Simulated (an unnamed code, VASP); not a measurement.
One calculation of Nb2B, two programs

Contents of INCAR:

```
SYSTEM = Nb2B
  PREC = Accurate
  ENCUT = 520
  EDIFF = 1E-6
  ISMEAR = -1
  SIGMA = 0.05
  LREAL = .FALSE.
  LASPH = .TRUE.
  NELM = 80
  ALGO = Normal
  ISIF = 2
  LWAVE = .FALSE.
  LCHARG = .FALSE.
  GGA = PE
  IBRION = 2
  NSW = 40
  EDIFFG = -0.005
```

File KPOINTS:

```
regular mesh
0
G
  7 7 10
  0 0 0
```

POSCAR

```
Nb2B
1.0
    4.4076000000      0.0881520000      0.0000000000
   -2.1274580000      3.7730240000      0.0000000000
    0.0000000000      0.0000000000      2.6685500000
Nb B
2 1
Direct
    0.3333300000      0.6666700000      0.5000000000
    0.6666700000      0.3333300000      0.5000000000
    0.0000000000      0.0000000000      0.0000000000
```

The input input.yaml:

```yaml
crystal:
  lattice:
    - [4.4076, 0.088152, 0.0]
    - [-2.127458, 3.773024, 0.0]
    - [0.0, 0.0, 2.66855]
  atoms:
    - { symbol: Nb, position: [0.33333, 0.66667, 0.5] }
    - { symbol: Nb, position: [0.66667, 0.33333, 0.5] }
    - { symbol: B, position: [0.0, 0.0, 0.0] }
hamiltonian:
  xc: pbe
  pseudopotentials: { kind: paw }
kpoints:
  mp_grid: { grid: [7, 7, 10] }
scf:
  occupations: { method: fermi_dirac, width: 0.05 }
output:
  forces: true
  stress: true
  eigenvalues: true
relax:
  f_tol: 0.01
  max_steps: 40
```

Change from the starting cell: strain = 0.04.

Alike in both runs: task relaxation of the atoms; functional PBE; k mesh 7 × 7 × 10; occupations fermi-dirac, width 0.05 eV; no spin polarisation.

|  | VASP | unnamed code |
| --- | --- | --- |
| version | VASP 6.6.1 | unnamed code |
| potentials or method | VASP PAW PBE potentials, release 64 (Nb_sv, B) | unnamed-code PAW |
| plane-wave cutoff (eV) | 520 | 420 |
| valence electrons in the cell | 29 | 29 |

```csv
,VASP,unnamed code,unnamed code less VASP
"gap on the k mesh at the Fermi level, each at its own relaxed structure (eV)",none,none,-
energy change over the relaxation (meV/atom),-9,-9,0.0
```

A gap of «none» marks a metal or a gap that the smearing closes.

Run times:

- unnamed code: 14 s of wall time on 2 threads of an Arm Neoverse V1, started by `dft run input.yaml --threads 2 --pin off --max-ram 5632MiB --backend cpu --events-out ev --progress --plain --runs-dir out`.

Each time is that of a single run on a host shared with other jobs, which can slow it. The unnamed code's time covers its whole relaxation, of 4 steps. The unnamed code was a development build. These times show the scale of the cost.
